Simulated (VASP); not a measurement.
Here is the system:

```
CELL_PARAMETERS angstrom
      0.00000     2.27218     2.27218
      2.27218     0.00000     2.27218
      2.27218     2.27218     0.00000
ATOMIC_POSITIONS crystal
  Sr 0.00000 0.00000 0.00000
```

Computed with PBEsol GGA, VASP's PBE PAW potentials (set 64) (plane waves; VASP). Settings: 500 eV cut-off, 14×14×14 Γ-centred mesh, first-order Methfessel-Paxton smearing of 0.10 eV, potentials Sr_sv.

Q: The ions, cell shape and volume at an external pressure of 30.0 GPa are relaxed. What does this cell relax into?

A: 
```
CELL_PARAMETERS angstrom
      0.00000     2.26794     2.26794
      2.26794     0.00000     2.26794
      2.26794     2.26794     0.00000
ATOMIC_POSITIONS crystal
  Sr 0.00000 0.00000 0.00000
```
Space group Fm-3m (225), at a tolerance of 0.03 Å.

Q: How do energy and volume change from the first to the last step?

A: The energy (σ→0) changes by +24.3 meV/atom and the volume by -0.6 %, in 3 ionic steps.

```csv
step,E(σ→0) (eV),max force (eV/Å),pressure (GPa),volume (Å³)
1,-0.2151,0.000,29.56,23.46
2,-0.1745,0.000,30.30,23.24
3,-0.1908,0.000,30.00,23.33
```

The compound is Sr in the fcc structure. This run relaxes it under an external pressure of 30 GPa, where fcc is a hypothetical phase: strontium is fcc at ambient pressure but takes other structures when compressed this far. Symmetry was kept, so distortions that lower it aren't found.
